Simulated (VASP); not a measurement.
Here is the system:

```xyz
2
Lattice="1.8284 -3.1669 0.0000 1.8284 3.1669 0.0000 0.0000 0.0000 5.6438" Properties=species:S:1:pos:R:3 pbc="T T T"
Y      1.8284     1.0556     1.4110
Y      1.8284    -1.0556     4.2329
```

These are PBE GGA, VASP's PBE PAW potentials (set 64) (plane waves; VASP 6.6.1) values and carry that method's errors. Numerical set-up: 480 eV cut-off, 10×10×6 Γ-centred mesh, first-order Methfessel-Paxton smearing of 0.10 eV, potentials Y_sv.

Each row applies one change to this cell, which was relaxed at other settings and keeps the small stress of the first row; at a fixed cut-off the stress holds a Pulay part, so it need not integrate to ΔE exactly. Stress is in GPa, positive when the cell is compressed.

```tsv
change	ΔE (meV/atom)	σxx	σyy	σzz	largest shear component, with its sign (GPa)	largest force (eV/Å)
none	0.0	0.02	0.02	0.02	0.00	0.000
atom 1 (Y) moved by 0.075 Å along x	2.1	0.02	-0.01	0.07	0.29	0.107
atom 1 (Y) moved by -0.200 Å along y	?	?	?	?	?	?
uniaxial strain of -1.5 % along x	2.1	1.35	0.37	0.34	0.00	0.023
uniaxial strain of +3.0 % along y	7.4	-0.58	-2.39	-0.54	0.00	0.046
biaxial strain of +4.0 % in the xy plane	31.9	-3.63	-3.63	-1.38	0.00	0.000
uniaxial strain of +1.5 % along y	1.9	-0.30	-1.23	-0.27	0.00	0.024
atom 2 (Y) moved by 0.075 Å along z	?	?	?	?	?	?
atom 2 (Y) moved by -0.025 Å along y	0.2	0.11	-0.08	0.02	0.00	0.035
```

Task: What belongs in the gaps?

Result: 
- atom 1 (Y) moved by -0.200 Å along y, ΔE (meV/atom): 16.1
- atom 1 (Y) moved by -0.200 Å along y, σxx: -0.89
- atom 1 (Y) moved by -0.200 Å along y, σyy: 0.65
- atom 1 (Y) moved by -0.200 Å along y, σzz: 0.39
- atom 1 (Y) moved by -0.200 Å along y, largest shear component, with its sign (GPa): 0.00
- atom 1 (Y) moved by -0.200 Å along y, largest force (eV/Å): 0.313
- atom 2 (Y) moved by 0.075 Å along z, ΔE (meV/atom): 5.8
- atom 2 (Y) moved by 0.075 Å along z, σxx: 0.04
- atom 2 (Y) moved by 0.075 Å along z, σyy: 0.04
- atom 2 (Y) moved by 0.075 Å along z, σzz: 0.17
- atom 2 (Y) moved by 0.075 Å along z, largest shear component, with its sign (GPa): 0.00
- atom 2 (Y) moved by 0.075 Å along z, largest force (eV/Å): 0.306

Failed runs are left out, and for metals the shear rows, which the mesh's noise covers.

The compound is Y in the hcp structure.
